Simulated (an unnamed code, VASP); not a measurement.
# W2N in two plane-wave programs, part 2 of 2

Wanted: the spread between two codes on one cell, functional and k mesh. The cell is taken from a series of runs on this material, whose earlier steps may have relaxed, scaled, displaced or heated it; both programs get it as it stands.

VASP 6.6.1 and the unnamed code.

So far: Starting point; the unnamed code: zone-centre phonons, PBE.

### Step 3. VASP: zone-centre phonons, PBE

Level of this step: PBE, no spin polarisation; plane waves and PAW (N, W) (VASP).

The same cell, functional, mesh and smearing now go to VASP, with its own data sets.

Lines of VASP's logs that name or quote its potential files are left out.

INCAR

```
SYSTEM = W2N
PREC = Accurate
ENCUT = 600
EDIFF = 1E-08
NELM = 120
ISMEAR = 1
SIGMA = 0.2
LREAL = .FALSE.
ALGO = Normal
GGA = PE
NBANDS = 14
LASPH = .TRUE.
LORBIT = 11
LWAVE = .FALSE.
LCHARG = .FALSE.
ISIF = 2
IBRION = 8
GGA_COMPAT = .FALSE.
NELMDL = -8
KPAR = 2
```

POSCAR

```
W2N
1.0
    2.7796736243      0.0000000000      0.0000000000
   -1.3898368121      2.3591226134      0.0000000000
    0.0000000000      0.0000000000     29.6237063742
N W
1 2
Direct
    0.0000000000      0.0000000000      0.3375674831
    0.3350420040      0.6700840080      0.3873220261
    0.6649579960      0.3299159920      0.2878129401
```

KPOINTS

```
Automatic mesh
0
Gamma
18 18 1
0 0 0
```

PAW data sets: N and W (PBE family, release 64).

The run is started by

```sh
> mpirun -np 2 vasp_std
```

Numbers of over 12 decimals in the logs are rounded to 6 here.

What it wrote:

```text
[banner, memory and clock lines left out]
running    2 mpi-ranks, on    1 nodes
 distrk:  each k-point on    1 cores,    2 groups
 distr:  one band on    1 cores,    1 groups

 POSCAR found type information on POSCAR N W
 POSCAR found :  2 types and       3 ions
 LDA part: xc-table for (Slater+PW92), standard interpolation
 POSCAR, INCAR and KPOINTS ok, starting setup
 FFT: planning ... GRIDC
 FFT: planning ... GRID_SOFT
 FFT: planning ... GRID
 WAVECAR not read
 entering main loop
       N       E                     dE             d eps       ncg     rms          rms(c)
DAV:   1     0.128659531832E+03    0.12866E+03   -0.60280E+03  2548   0.962E+02
DAV:   2    -0.181954693358E+02   -0.14686E+03   -0.13924E+03  4518   0.200E+02
DAV:   3    -0.345081950296E+02   -0.16313E+02   -0.15946E+02  3606   0.817E+01
DAV:   4    -0.350242920801E+02   -0.51610E+00   -0.50967E+00  3620   0.166E+01
DAV:   5    -0.350390848405E+02   -0.14793E-01   -0.14776E-01  3656   0.232E+00
DAV:   6    -0.350397630182E+02   -0.67818E-03   -0.67805E-03  3878   0.399E-01
DAV:   7    -0.350397694549E+02   -0.64366E-05   -0.64350E-05  3656   0.383E-02
DAV:   8    -0.350397696515E+02   -0.19664E-06   -0.19685E-06  3812   0.483E-03    0.332E+01
DAV:   9    -0.319787193097E+02    0.30611E+01   -0.14191E+01  3836   0.274E+01    0.132E+01
DAV:  10    -0.316163133220E+02    0.36241E+00   -0.25211E+00  3526   0.132E+01    0.771E+00
DAV:  11    -0.314993866568E+02    0.11693E+00   -0.55360E-01  3610   0.620E+00    0.109E+00
DAV:  12    -0.314907382817E+02    0.86484E-02   -0.43149E-02  3304   0.168E+00    0.641E-01
DAV:  13    -0.314900545793E+02    0.68370E-03   -0.36394E-03  3478   0.439E-01    0.835E-02
DAV:  14    -0.314899032858E+02    0.15129E-03   -0.31285E-04  3478   0.148E-01    0.487E-02
[...]
DAV:  22    -0.314900013413E+02   -0.59353E-05   -0.24207E-07  2926   0.145E-03    0.234E-04
DAV:  23    -0.314900044615E+02   -0.31202E-05   -0.81922E-08  2630   0.635E-04    0.142E-04
DAV:  24    -0.314900059149E+02   -0.14534E-05   -0.41877E-08  2602   0.472E-04    0.135E-04
DAV:  25    -0.314900063777E+02   -0.46286E-06   -0.72220E-09  2228   0.256E-04    0.936E-05
DAV:  26    -0.314900065246E+02   -0.14687E-06   -0.21439E-09  1978   0.144E-04    0.968E-05
DAV:  27    -0.314900065511E+02   -0.26531E-07   -0.29733E-10  1634   0.672E-05    0.118E-05
DAV:  28    -0.314900065695E+02   -0.18328E-07   -0.19389E-10  1640   0.535E-05    0.777E-06
DAV:  29    -0.314900065730E+02   -0.35068E-08   -0.16959E-11  1406   0.250E-05
   1 F= -.31490007E+02 E0= -.31490549E+02  d E =0.162670E-02
 Linear response reoptimize wavefunctions to high precision
DAV:   1    -0.314900065748E+02   -0.18563E-08    0.48588E-12  1772   0.149E-05
DAV:   2    -0.314900065748E+02   -0.13642E-10    0.20578E-11  1412   0.575E-06
 Linear response DOF=           6
 Linear response progress:
  Degree of freedom:   1/  6
       N       E                     dE             d eps       ncg     rms          rms(c)
RMM:   1    -0.224665448832E+00   -0.22467E+00    0.18524E-01  5697   0.316E+00
RMM:   2    -0.224505358657E+00    0.16009E-03   -0.95956E-03  4107   0.679E-01    0.242E-01
RMM:   3    -0.225658694045E+00   -0.11533E-02   -0.12264E-03  4219   0.201E-01    0.132E-01
RMM:   4    -0.227295769194E+00   -0.16371E-02   -0.53752E-04  3907   0.151E-01    0.264E-02
RMM:   5    -0.227250149195E+00    0.45620E-04   -0.36844E-05  4597   0.401E-02    0.396E-03
RMM:   6    -0.227197617947E+00    0.52531E-04   -0.23880E-06  4517   0.833E-03    0.921E-04
RMM:   7    -0.227187153885E+00    0.10464E-04   -0.50152E-07  4650   0.178E-03    0.342E-04
RMM:   8    -0.227187247751E+00   -0.93867E-07   -0.13460E-07  4768   0.481E-04    0.946E-05
RMM:   9    -0.227187521569E+00   -0.27382E-06   -0.56558E-08  4763   0.158E-04    0.245E-05
RMM:  10    -0.227187388483E+00    0.13309E-06   -0.33487E-08  4883   0.672E-05    0.978E-06
RMM:  11    -0.227187362486E+00    0.25997E-07   -0.93286E-09  4653   0.436E-05    0.381E-06
RMM:  12    -0.227187421279E+00   -0.58792E-07   -0.69762E-10  4723   0.331E-05    0.747E-07
RMM:  13    -0.227187423579E+00   -0.23006E-08    0.79467E-09  4517   0.275E-05    0.379E-07
 first order change of Fermi-energy   0.18149E-02
 force on displaced ion       1 direction 1 :  -5.409   0.000   0.000
 Linear response progress:
  Degree of freedom:   2/  6
       N       E                     dE             d eps       ncg     rms          rms(c)
RMM:   1    -0.224979803061E+00   -0.22498E+00    0.17677E-01  5684   0.315E+00
RMM:   2    -0.224336984302E+00    0.64282E-03   -0.96245E-03  4103   0.673E-01    0.240E-01
RMM:   3    -0.225531894560E+00   -0.11949E-02   -0.12056E-03  4197   0.197E-01    0.131E-01
RMM:   4    -0.227244260745E+00   -0.17124E-02   -0.53234E-04  3941   0.150E-01    0.485E-02
RMM:   5    -0.227214094085E+00    0.30167E-04   -0.82132E-05  4307   0.536E-02    0.292E-02
RMM:   6    -0.227144567398E+00    0.69527E-04   -0.12460E-05  4011   0.229E-02    0.273E-03
RMM:   7    -0.227094067376E+00    0.50500E-04   -0.14844E-06  4539   0.602E-03    0.746E-04
RMM:   8    -0.227092831757E+00    0.12356E-05   -0.69967E-08  4646   0.137E-03    0.300E-04
RMM:   9    -0.227091909950E+00    0.92181E-06    0.76563E-09  4709   0.455E-04    0.908E-05
RMM:  10    -0.227092584366E+00   -0.67442E-06    0.74303E-09  4678   0.168E-04    0.281E-05
[...]
first order change of Fermi-energy  -0.15977E-02
 force on displaced ion       1 direction 2 :  -0.000  -5.781  -0.169
 Linear response progress:
  Degree of freedom:   3/  6
       N       E                     dE             d eps       ncg     rms          rms(c)
RMM:   1    -0.274673117386E+00   -0.27467E+00    0.29436E-01  5535   0.337E+00
RMM:   2    -0.275469565161E+00   -0.79645E-03   -0.92381E-03  4198   0.740E-01    0.654E-01
RMM:   3    -0.276178298387E+00   -0.70873E-03   -0.20409E-03  4247   0.266E-01    0.407E-01
RMM:   4    -0.283656396693E+00   -0.74781E-02   -0.38175E-03  4866   0.279E-01    0.327E-01
RMM:   5    -0.277931755822E+00    0.57246E-02   -0.25417E-03  4714   0.230E-01    0.338E-02
RMM:   6    -0.277636565463E+00    0.29519E-03   -0.10420E-04  4114   0.611E-02    0.751E-03
RMM:   7    -0.277581143444E+00    0.55422E-04   -0.10846E-05  4690   0.149E-02    0.302E-03
RMM:   8    -0.277564050901E+00    0.17093E-04   -0.12390E-06  4632   0.326E-03    0.102E-03
RMM:   9    -0.277559962153E+00    0.40887E-05    0.15898E-08  4609   0.119E-03    0.292E-04
RMM:  10    -0.277561500438E+00   -0.15383E-05   -0.17163E-07  4398   0.693E-04    0.182E-04
RMM:  11    -0.277561180298E+00    0.32014E-06    0.24165E-09  4490   0.598E-04    0.136E-04
RMM:  12    -0.277561263418E+00   -0.83120E-07   -0.23192E-07  4680   0.294E-04    0.500E-05
RMM:  13    -0.277561231632E+00    0.31785E-07   -0.46445E-08  4692   0.205E-04    0.383E-05
RMM:  14    -0.277561067830E+00    0.16380E-06   -0.70582E-09  4704   0.174E-04    0.205E-05
RMM:  15    -0.277561088006E+00   -0.20176E-07    0.50150E-08  4755   0.157E-04    0.148E-05
RMM:  16    -0.277561102515E+00   -0.14509E-07   -0.70130E-10  4617   0.664E-05    0.482E-06
RMM:  17    -0.277561119791E+00   -0.17276E-07   -0.64254E-08  4482   0.498E-05    0.239E-06
RMM:  18    -0.277561115169E+00    0.46222E-08   -0.23937E-08  4157   0.371E-05    0.106E-06
 first order change of Fermi-energy   0.10673E-02
 force on displaced ion       1 direction 3 :  -0.000  -0.170 -16.597
 Linear response progress:
  Degree of freedom:   4/  6
       N       E                     dE             d eps       ncg     rms          rms(c)
RMM:   1    -0.109538004714E+00   -0.10954E+00   -0.97091E-02  7670   0.203E+00
RMM:   2    -0.106873818335E+00    0.26642E-02   -0.38595E-03  7050   0.414E-01    0.193E-01
RMM:   3    -0.105799516573E+00    0.10743E-02   -0.56728E-04  7488   0.131E-01    0.114E-01
RMM:   4    -0.105184756532E+00    0.61476E-03   -0.62079E-04  7402   0.151E-01    0.191E-02
RMM:   5    -0.105198598819E+00   -0.13842E-04   -0.30217E-05  8375   0.214E-02    0.845E-03
RMM:   6    -0.105196150214E+00    0.24486E-05   -0.38883E-06  8069   0.856E-03    0.315E-03
RMM:   7    -0.105195831137E+00    0.31908E-06   -0.51376E-07  8082   0.284E-03    0.805E-04
RMM:   8    -0.105194480789E+00    0.13503E-05   -0.31776E-07  8660   0.107E-03    0.166E-04
RMM:   9    -0.105194186385E+00    0.29440E-06    0.24436E-08  8721   0.268E-04    0.729E-05
RMM:  10    -0.105194048273E+00    0.13811E-06    0.75819E-08  8632   0.115E-04    0.152E-05
RMM:  11    -0.105194053458E+00   -0.51848E-08    0.30654E-08  9114   0.449E-05    0.547E-06
 first order change of Fermi-energy  -0.15559E-02
 force on displaced ion       2 direction 1 :  -3.948   0.011   0.001
 Linear response progress:
  Degree of freedom:   5/  6
       N       E                     dE             d eps       ncg     rms          rms(c)
RMM:   1    -0.109895031874E+00   -0.10990E+00   -0.98619E-02  4265   0.204E+00
RMM:   2    -0.107115792407E+00    0.27792E-02   -0.38748E-03  3904   0.415E-01    0.196E-01
RMM:   3    -0.105987105693E+00    0.11287E-02   -0.57028E-04  4122   0.133E-01    0.116E-01
RMM:   4    -0.105380732219E+00    0.60637E-03   -0.65879E-04  4108   0.156E-01    0.293E-02
RMM:   5    -0.105374548159E+00    0.61841E-05   -0.51035E-05  4528   0.316E-02    0.227E-02
RMM:   6    -0.105363502790E+00    0.11045E-04   -0.80974E-06  4283   0.147E-02    0.159E-03
RMM:   7    -0.105363381701E+00    0.12109E-06   -0.97415E-07  4727   0.339E-03    0.728E-04
RMM:   8    -0.105362643534E+00    0.73817E-06   -0.34424E-08  4663   0.857E-04    0.396E-04
RMM:   9    -0.105361845656E+00    0.79788E-06   -0.32308E-08  4618   0.480E-04    0.629E-05
RMM:  10    -0.105361769864E+00    0.75791E-07   -0.10151E-07  4895   0.141E-04    0.315E-05
RMM:  11    -0.105361708413E+00    0.61452E-07    0.51249E-08  4640   0.742E-05    0.754E-06
RMM:  12    -0.105361717718E+00   -0.93049E-08    0.24036E-08  4999   0.310E-05    0.338E-06
 first order change of Fermi-energy  -0.14776E-01
 force on displaced ion       2 direction 2 :  -0.000  -4.320  -0.224
 Linear response progress:
  Degree of freedom:   6/  6
       N       E                     dE             d eps       ncg     rms          rms(c)
RMM:   1    -0.163442537231E+00   -0.16344E+00   -0.90532E-02  4497   0.198E+00
RMM:   2    -0.160209373994E+00    0.32332E-02   -0.48941E-03  3937   0.483E-01    0.512E-01
RMM:   3    -0.160103987685E+00    0.10539E-03   -0.60742E-04  4443   0.144E-01    0.301E-01
RMM:   4    -0.162098185585E+00   -0.19942E-02   -0.15396E-03  4915   0.191E-01    0.209E-01
RMM:   5    -0.160183306138E+00    0.19149E-02   -0.91351E-04  4755   0.138E-01    0.335E-02
RMM:   6    -0.160166824865E+00    0.16481E-04   -0.32990E-05  4346   0.350E-02    0.915E-03
RMM:   7    -0.160141136980E+00    0.25688E-04   -0.51425E-06  4570   0.142E-02    0.262E-03
RMM:   8    -0.160137073764E+00    0.40632E-05   -0.43641E-07  4593   0.377E-03    0.684E-04
RMM:   9    -0.160135921031E+00    0.11527E-05   -0.44012E-07  4756   0.116E-03    0.298E-04
RMM:  10    -0.160134601160E+00    0.13199E-05    0.46992E-08  4501   0.484E-04    0.843E-05
RMM:  11    -0.160134665481E+00   -0.64321E-07    0.90709E-09  4764   0.191E-04    0.596E-05
RMM:  12    -0.160134854230E+00   -0.18875E-06   -0.93099E-08  4506   0.219E-04    0.273E-05
RMM:  13    -0.160135162877E+00   -0.30865E-06   -0.47356E-08  4653   0.155E-04    0.166E-05
RMM:  14    -0.160135191673E+00   -0.28796E-07   -0.41904E-08  4673   0.644E-05    0.817E-06
RMM:  15    -0.160135229841E+00   -0.38168E-07   -0.32586E-08  4621   0.636E-05    0.672E-06
RMM:  16    -0.160135260122E+00   -0.30280E-07   -0.19424E-08  4676   0.556E-05    0.372E-06
RMM:  17    -0.160135266345E+00   -0.62230E-08   -0.87623E-09  4606   0.381E-05    0.156E-06
 first order change of Fermi-energy  -0.34020E+00
 force on displaced ion       2 direction 3 :  -0.000  -0.194 -12.565
 Linear response finished
```

OUTCAR, selected parts (step 3):

```text
ion  position               nearest neighbor table
   1  0.000  0.000  0.338-   2 2.16   3 2.16   2 2.17   3 2.17   2 2.17   3 2.17
   2  0.335  0.670  0.387-   1 2.16   1 2.17   1 2.17   3 3.33   3 3.36   3 3.36
   3  0.665  0.330  0.288-   1 2.16   1 2.17   1 2.17   2 3.33   2 3.36   2 3.36

  LATTYP: Found a base centered orthorhombic cell.
 ALAT       =     2.7796736243
 B/A-ratio  =     1.6974097914
 C/A-ratio  =    10.6572606637

 Subroutine GETGRP returns: Found  4 space group operations
 (whereof  2 operations were pure point group operations)

The static configuration has the point symmetry C_1h.
 The point group associated with its full space group is C_2h.

 Found     91 irreducible k-points:

   k-points           NKPTS =     91   k-points in BZ     NKDIM =     91   number of bands    NBANDS=     14

   dimension x,y,z NGX =    24 NGY =   24 NGZ =  240
   dimension x,y,z NGXF=    48 NGYF=   48 NGZF=  480

   ENCUT  =  600.0 eV  44.10 Ry    6.64 a.u.   5.55  5.47 59.17*2*pi/ulx,y,z

   NELECT =      17.0000    total number of electrons

 k-points in reciprocal lattice and weights: Automatic mesh
   0.00000000  0.00000000  0.00000000       0.003
   0.05555556  0.00000000  0.00000000       0.012
   0.11111111  0.00000000  0.00000000       0.012
   0.16666667 -0.00000000  0.00000000       0.012
   0.22222222 -0.00000000  0.00000000       0.012
   0.27777778  0.00000000  0.00000000       0.012
   0.33333333 -0.00000000  0.00000000       0.012
   0.38888889 -0.00000000  0.00000000       0.012
   0.44444444 -0.00000000  0.00000000       0.012
[...]
0.11111111  0.44444444  0.00000000       0.006
   0.00000000  0.50000000  0.00000000       0.003

 average (electrostatic) potential at core
       1 -73.1891       2 -48.8693       3 -48.8693

  Total        0.3289171      1.6185714     -0.0555144      0.0000000      0.0059416      0.0000000
  in kB        2.7127720     13.3493076     -0.4578601      0.0000000      0.0490040      0.0000000
  external PRESSURE =       5.2014065 kB  Pullay stress =       0.0000000 kB

  energy-cutoff  :      600.00
  volume of cell :      194.26
      direct lattice vectors                 reciprocal lattice vectors
     2.779673624  0.000000000  0.000000000     0.359754466  0.211943202  0.000000000
    -1.389836812  2.359122613  0.000000000     0.000000000  0.423886403  0.000000000
     0.000000000  0.000000000 29.623706374     0.000000000  0.000000000  0.033756748

 POSITION                                       TOTAL-FORCE (eV/Angst)
 -----------------------------------------------------------------------------------
      0.00000      0.00000     10.00000         0.000000      0.000000      0.000000
      0.00000      1.58081     11.47391         0.000000      0.002014     -0.006858
      1.38984      0.77831      8.52609        -0.000000     -0.002014      0.006858
 -----------------------------------------------------------------------------------
    total drift:                               -0.000000     -0.000000     -0.000001

 Eigenvectors and eigenvalues of the dynamical matrix
 ----------------------------------------------------

   1 f  =   17.343434 THz   108.972011 2PiTHz  578.514692 cm-1    71.726648 meV
             X         Y         Z           dx          dy          dz
      0.000000  0.000000 10.000000     0.000000    0.015337    0.981377
      0.000000  1.580810 11.473914    -0.000000   -0.002244   -0.135377
      1.389837  0.778312  8.526086    -0.000000   -0.002244   -0.135377

   2 f  =   10.231933 THz    64.289132 2PiTHz  341.300550 cm-1    42.315856 meV
             X         Y         Z           dx          dy          dz
      0.000000  0.000000 10.000000     0.000000    0.981474   -0.015278
      0.000000  1.580810 11.473914    -0.000000   -0.135023    0.002456
      1.389837  0.778312  8.526086    -0.000000   -0.135023    0.002456

   3 f  =    9.899489 THz    62.200323 2PiTHz  330.211407 cm-1    40.940978 meV
             X         Y         Z           dx          dy          dz
      0.000000  0.000000 10.000000     0.981552   -0.000000    0.000000
      0.000000  1.580810 11.473914    -0.135196    0.000000   -0.000000
      1.389837  0.778312  8.526086    -0.135196    0.000000   -0.000000

   4 f  =    4.732030 THz    29.732220 2PiTHz  157.843526 cm-1    19.570094 meV
             X         Y         Z           dx          dy          dz
      0.000000  0.000000 10.000000     0.000000    0.000000    0.000000
      0.000000  1.580810 11.473914     0.000000    0.021198    0.706789
      1.389837  0.778312  8.526086    -0.000000   -0.021198   -0.706789

   5 f  =    2.766251 THz    17.380865 2PiTHz   92.272185 cm-1    11.440288 meV
             X         Y         Z           dx          dy          dz
      0.000000  0.000000 10.000000    -0.000000   -0.000000    0.000000
      0.000000  1.580810 11.473914    -0.000000   -0.706789    0.021198
      1.389837  0.778312  8.526086     0.000000    0.706789   -0.021198

   6 f  =    2.629368 THz    16.520807 2PiTHz   87.706281 cm-1    10.874188 meV
             X         Y         Z           dx          dy          dz
      0.000000  0.000000 10.000000    -0.000000    0.000000    0.000000
      0.000000  1.580810 11.473914    -0.707107    0.000000   -0.000000
      1.389837  0.778312  8.526086     0.707107   -0.000000    0.000000

   7 f/i=    0.002552 THz     0.016032 2PiTHz    0.085112 cm-1     0.010553 meV
             X         Y         Z           dx          dy          dz
      0.000000  0.000000 10.000000     0.000000   -0.112395    0.154983
      0.000000  1.580810 11.473914     0.000000   -0.407037    0.562134
      1.389837  0.778312  8.526086     0.000000   -0.407037    0.562134

   8 f/i=    0.003289 THz     0.020667 2PiTHz    0.109718 cm-1     0.013603 meV
             X         Y         Z           dx          dy          dz
      0.000000  0.000000 10.000000     0.191196    0.000000   -0.000000
      0.000000  1.580810 11.473914     0.694062    0.000000   -0.000000
      1.389837  0.778312  8.526086     0.694062    0.000000   -0.000000

   9 f/i=    0.007776 THz     0.048859 2PiTHz    0.259384 cm-1     0.032159 meV
             X         Y         Z           dx          dy          dz
      0.000000  0.000000 10.000000     0.000000    0.154403    0.112454
      0.000000  1.580810 11.473914     0.000000    0.562214    0.407029
      1.389837  0.778312  8.526086     0.000000    0.562214    0.407029

 ELASTIC MODULI CONTR FROM IONIC RELAXATION (kBar)
 Direction    XX          YY          ZZ          XY          YZ          ZX
 --------------------------------------------------------------------------------
 XX        -239.8762   -201.3608   -370.9820     -0.0000     25.4107      0.0000
 YY        -201.3608   -206.8266   -345.2631     -0.0000    -34.9433     -0.0000
 ZZ        -370.9820   -345.2631   -604.0547     -0.0000    -11.0945     -0.0000
 XY          -0.0000     -0.0000     -0.0000     -0.8951     -0.0000     11.0843
 YZ          25.4107    -34.9433    -11.0945     -0.0000    -86.4750     -0.0000
 ZX           0.0000     -0.0000     -0.0000     11.0843     -0.0000   -137.2601
 --------------------------------------------------------------------------------
```

This run has no spin polarisation, so a moment on W, if there is one, isn't seen. Its electron count is odd, so without a moment it is a metal by construction. Energies printed during the response cycles are not total energies of the cell. The data set W keeps the semicore shell frozen, which is cheaper and a little less accurate.

### Step 4. Differences

Known differences besides the potentials themselves: the unnamed code cuts the interaction across the vacuum, VASP repeats the sheet without a dipole correction; the data sets hold 33 valence electrons in the unnamed code (on its PAW soft_1 files) and 17 in VASP; the cutoff is 420 eV in the unnamed code and 600 eV in VASP. Total energies have different zeros and are not compared.

Compared:

```
             quantity  unnamed  VASP  difference
optical mode 1 (cm⁻¹)    85.6   87.7     -2.45 %
optical mode 2 (cm⁻¹)    90.3   92.3     -2.18 %
optical mode 3 (cm⁻¹)   155.5  157.8     -1.51 %
optical mode 4 (cm⁻¹)   317.0  330.2     -3.99 %
optical mode 5 (cm⁻¹)   328.3  341.3     -3.82 %
optical mode 6 (cm⁻¹)   562.5  578.5     -2.76 %
```

Modes are paired by rising frequency, not by their patterns, so a pair may set unlike modes beside each other; they are those without the splitting of longitudinal modes. Where the cell holds vacuum, a pressure given here is an average over it and none of the material.

### Step 5. Outcome

- r.m.s. difference of the optical zone-centre modes, each program's sorted by frequency (zone-centre phonons, PBE): 10 cm⁻¹
- difference in optical mode 4 (zone-centre phonons, PBE): -4.0 %

What this shows: The r.m.s. difference of the optical zone-centre modes, each program's sorted by frequency is 10 cm⁻¹ (zone-centre phonons, PBE). The data sets hold unlike numbers of valence electrons (33 in the unnamed code and 17 in VASP), so part of the differences may come from the potentials. Among the rows given in per cent, the largest difference of the zone-centre phonons, PBE pair is in optical mode 4, -4.0 %. How closely two codes agree says nothing of how well the functional describes the real material.

[Lines on the potential files, build, host, timing and source positions are cut from VASP's logs without a mark.]

[Logs are printed without paths, hosts, clocks, repeated set-up lines and the standing remarks that a program may print on its own settings, such as how far it seeks lower states.]

[Hosts, paths, dates, database ids (printed as entryN), source tags and the programs' standing remarks are cut or masked in the printed files.]

[VASP runs that did not converge can be left out without a line of their own.]
